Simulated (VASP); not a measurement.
Level of theory: PBE GGA, VASP's PBE PAW potentials (set 64) (plane waves; VASP).

The input files of a VASP run:

POSCAR:
```
YN
1.0
  0.0000000000   2.4067826457   2.4067826457
  2.4067826457   0.0000000000   2.4067826457
  2.4067826457   2.4067826457   0.0000000000
Y N
1 1
Direct
  0.0000000000   0.0000000000   0.0000000000
  0.5000000000   0.5000000000   0.5000000000
```

KPOINTS:
```
Automatic mesh
0
Gamma
9 9 9
0 0 0
```

### INCAR
```
SYSTEM = YN
PREC = Accurate
ENCUT = 620
EDIFF = 1E-6
NELM = 100
ALGO = Normal
LREAL = .FALSE.
LASPH = .TRUE.
ISMEAR = 0
SIGMA = 0.05
GGA = PE
LMAXMIX = 4
LWAVE = .FALSE.
LCHARG = .FALSE.
IBRION = 2
ISIF = 3
NSW = 40
EDIFFG = -0.02
PSTRESS = 100
```

POTCAR, in this order: Y_sv N (PBE.64 set). Program: vasp_std.

Output of the run:

### OSZICAR
```
       N       E                     dE             d eps       ncg     rms          rms(c)
DAV:   1     0.657983064174E+02    0.65798E+02   -0.98823E+03   840   0.154E+03
DAV:   2    -0.179350640484E+02   -0.83733E+02   -0.77839E+02  1084   0.283E+02
DAV:   3    -0.217396382514E+02   -0.38046E+01   -0.37687E+01  1120   0.572E+01
DAV:   4    -0.218627693925E+02   -0.12313E+00   -0.12304E+00  1096   0.869E+00
DAV:   5    -0.218649003619E+02   -0.21310E-02   -0.21307E-02  1092   0.100E+00    0.345E+01
DAV:   6    -0.183267942552E+02    0.35381E+01   -0.17530E+01  1016   0.328E+01    0.346E+01
DAV:   7    -0.181955470989E+02    0.13125E+00   -0.13189E+00  1052   0.885E+00    0.256E+01
DAV:   8    -0.181924186270E+02    0.31285E-02   -0.25084E-01  1028   0.501E+00    0.923E+00
DAV:   9    -0.181814224732E+02    0.10996E-01   -0.45600E-02  1092   0.184E+00    0.678E-01
DAV:  10    -0.181815226886E+02   -0.10022E-03   -0.66327E-04  1052   0.255E-01    0.611E-01
DAV:  11    -0.181817126101E+02   -0.18992E-03   -0.11282E-03   956   0.376E-01    0.111E-01
DAV:  12    -0.181816919915E+02    0.20619E-04   -0.11384E-04   984   0.106E-01    0.137E-01
DAV:  13    -0.181816914733E+02    0.51813E-06   -0.39534E-06  1028   0.214E-02
   1 F= -.16441368E+02 E0= -.16441357E+02  d E =-.164414E+02
```

**OUTCAR**
```
------------------------ aborting loop because EDIFF is reached ----------------------------------------
  FORCE on cell =-STRESS in cart. coord.  units (eV):
  Direction    XX          YY          ZZ          XY          YZ          ZX
  --------------------------------------------------------------------------------------
  Total        1.7272272      1.7272272      1.7272272      0.0000000      0.0000000     -0.0000000
  in kB       99.2474718     99.2474718     99.2474718      0.0000000      0.0000000     -0.0000000
  external PRESSURE =      -0.7525282 kB  Pullay stress =     100.0000000 kB
  volume of cell :       27.88
      direct lattice vectors                 reciprocal lattice vectors
     0.000000000  2.406782646  2.406782646    -0.207746221  0.207746221  0.207746221
     2.406782646  0.000000000  2.406782646     0.207746221 -0.207746221  0.207746221
     2.406782646  2.406782646  0.000000000     0.207746221  0.207746221 -0.207746221
 POSITION                                       TOTAL-FORCE (eV/Angst)
 -----------------------------------------------------------------------------------
      0.00000      0.00000      0.00000        -0.000000     -0.000000     -0.000000
      2.40678      2.40678      2.40678         0.000000      0.000000      0.000000
 -----------------------------------------------------------------------------------
    total drift:                                0.000000      0.000000      0.000000
  FREE ENERGIE OF THE ION-ELECTRON SYSTEM (eV)
  ---------------------------------------------------
  free  energy   TOTEN  =       -18.1816914733 eV

  energy  without entropy=      -18.1816700371  energy(sigma->0) =      -18.18168076
  enthalpy is  TOTEN    =       -16.4413678026 eV   P V=        1.7403236707

 reached required accuracy - stopping structural energy minimisation
```
(Selected blocks of OUTCAR.)

The compound is YN in the rock salt structure. It was relaxed first under an external pressure of 10 GPa.
